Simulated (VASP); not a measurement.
All values below come from PBE0 hybrid, VASP's PBE PAW potentials (set 64) (plane waves; VASP).

VASP input:

INCAR:
```
# general
SYSTEM  =EuS
PREC    =Accurate
ENCUT   =520
LREAL   =.False.
LASPH   =.True.
ISYM    =3

# electronic loop
EDIFF   =1E-6
NELM    =60
ALGO    =Normal
LMAXMIX =6

# smearing
ISMEAR  =0
SIGMA   =0.05

# functional
GGA     =PE
LHFCALC =.True.
AEXX    =0.25
HFRCUT  =-1
PRECFOCK=Fast

# ions
ISIF    =2

# output
LWAVE   =.False.
LCHARG  =.False.
```

File POSCAR:
```
EuS
1
    0.0000000000     2.9380081755     2.9380081755
    2.9380081755     0.0000000000     2.9380081755
    2.9380081755     2.9380081755     0.0000000000
Eu S
1 1
Direct
  0.0000000000   0.0000000000   0.0000000000
  0.5000000000   0.5000000000   0.5000000000
```

### KPOINTS_OPT
```
named points and PBE's band edges
8
Reciprocal
  0.000000   0.000000   0.000000 1 ! GAMMA
  0.500000   0.000000   0.500000 1 ! X
  0.500000   0.500000   0.500000 1 ! L
  0.500000   0.250000   0.750000 1 ! W
  0.375000   0.375000   0.750000 1 ! K
  0.625000   0.250000   0.625000 1 ! U
  0.035710   0.035710   0.035710 1 ! near an edge
  0.500000   0.017860   0.517860 1 ! near an edge
```

File KPOINTS:
```
Automatic mesh
0
Gamma
6 6 6
0 0 0
```

POTCAR, in this order: Eu_2 S (PBE.64 set). Program: vasp_std. Read from the step before: WAVECAR.

Output

### OSZICAR
```
       N       E                     dE             d eps       ncg     rms          rms(c)
DAV:   1    -0.126624222047E+02   -0.12662E+02   -0.22635E-01   497   0.418E+00    0.973E-01
DAV:   2    -0.126662863208E+02   -0.38641E-02   -0.66015E-03   534   0.684E-01    0.700E-01
DAV:   3    -0.126661795438E+02    0.10678E-03   -0.20438E-04   565   0.138E-01    0.412E-01
DAV:   4    -0.126661069637E+02    0.72580E-04   -0.64787E-05   559   0.721E-02    0.241E-01
DAV:   5    -0.126660894978E+02    0.17466E-04   -0.23990E-05   573   0.408E-02    0.140E-01
DAV:   6    -0.126660845869E+02    0.49109E-05   -0.45902E-06   559   0.199E-02    0.767E-02
DAV:   7    -0.126660830042E+02    0.15828E-05   -0.86279E-07   275   0.113E-02    0.416E-02
DAV:   8    -0.126660826493E+02    0.35488E-06   -0.13131E-06   389   0.127E-02
   1 F= -.12666083E+02 E0= -.12666083E+02  d E =-.412910E-14
       N       E                     dE             ncg
```

OUTCAR:
```
------------------------ aborting loop because EDIFF is reached ----------------------------------------
  FORCE on cell =-STRESS in cart. coord.  units (eV):
  Direction    XX          YY          ZZ          XY          YZ          ZX
  --------------------------------------------------------------------------------------
  Total       -0.3972920     -0.3972920     -0.3972920      0.0000000     -0.0000000      0.0000000
  in kB      -12.5496448    -12.5496448    -12.5496448      0.0000000     -0.0000000      0.0000000
  external PRESSURE =     -12.5496448 kB  Pullay stress =       0.0000000 kB
  volume of cell :       50.72
      direct lattice vectors                 reciprocal lattice vectors
     0.000000000  2.938008175  2.938008175    -0.170183325  0.170183325  0.170183325
     2.938008175  0.000000000  2.938008175     0.170183325 -0.170183325  0.170183325
     2.938008175  2.938008175  0.000000000     0.170183325  0.170183325 -0.170183325
  FREE ENERGIE OF THE ION-ELECTRON SYSTEM (eV)
  ---------------------------------------------------
  free  energy   TOTEN  =       -12.6660826493 eV

  energy  without entropy=      -12.6660826493  energy(sigma->0) =      -12.66608265

  exchange ACFDT corr.  =         0.00000000  see jH, gK, PRB 81, 115126
```
(Selected blocks of OUTCAR.)

The 4f electrons are frozen in the core of the lanthanide potential, so 4f levels, which can set the real gap, and their magnetism are missing.

The compound is EuS in the rock salt structure. It was relaxed first.
